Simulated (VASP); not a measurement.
All values below come from LDA (Ceperley-Alder, Perdew-Zunger), VASP's LDA PAW potentials (set 64) (plane waves; VASP).

VASP input:

**INCAR**
```
LREAL  =  .FALSE.
SYSTEM  =  WSe2
ISMEAR  =  0   # Gaussian
NELM  =  100
ALGO  =  Normal
SIGMA  =  0.05
LCHARG  =  .FALSE.
LMAXMIX  =  6
EDIFF  =  1E-6   # SCF stop (eV)
PREC  =  Accurate
ISIF  =  3
IBRION  =  2   # conjugate gradients
LASPH  =  .TRUE.   # aspherical one-centre terms
EDIFFG  =  -0.02   # ionic stop
ENCUT  =  500
NSW  =  40   # most ionic steps
LWAVE  =  .FALSE.
```

### POSCAR
```
WSe2
1
    1.6280787143    -2.8199147345    -0.0000000000
    1.6280787143     2.8199147345    -0.0000000000
    0.0000000000     0.0000000000    12.8151385257
W Se
2 4
Direct
  0.3333330000   0.6666670000   0.2500000000
  0.6666670000   0.3333330000   0.7500000000
  0.3333330000   0.6666670000   0.8802197506
  0.6666670000   0.3333330000   0.3802197506
  0.6666670000   0.3333330000   0.1197802494
  0.3333330000   0.6666670000   0.6197802494
```

**KPOINTS**
```
Regular mesh
0
Gamma
  8 8 2
```

POTCAR, in this order: W_sv Se (LDA.64 set). Program: vasp_std.

Q: Predict the energy per atom (σ→0).

A: 
```yaml
energy per atom (σ→0): -8.082 eV/atom
```

### OSZICAR
```
...
   2 F= -.48491899E+02 E0= -.48491899E+02  d E =0.946894E-05
       N       E                     dE             d eps       ncg     rms          rms(c)
DAV:   1    -0.484922059902E+02   -0.30687E-03   -0.65521E-03  1270   0.619E-01    0.123E-01
DAV:   2    -0.484920280318E+02    0.17796E-03   -0.14030E-03  1536   0.217E-01    0.511E-02
DAV:   3    -0.484919862373E+02    0.41795E-04   -0.22373E-04  1476   0.687E-02    0.244E-02
DAV:   4    -0.484919738726E+02    0.12365E-04   -0.37957E-05  1489   0.342E-02    0.603E-03
DAV:   5    -0.484919732192E+02    0.65338E-06   -0.44641E-06  1312   0.114E-02
   3 F= -.48491973E+02 E0= -.48491973E+02  d E =-.647060E-04
```

The compound is WSe2 in the 2H layered structure. This run relaxes it. Symmetry was kept, so distortions that lower it aren't found.
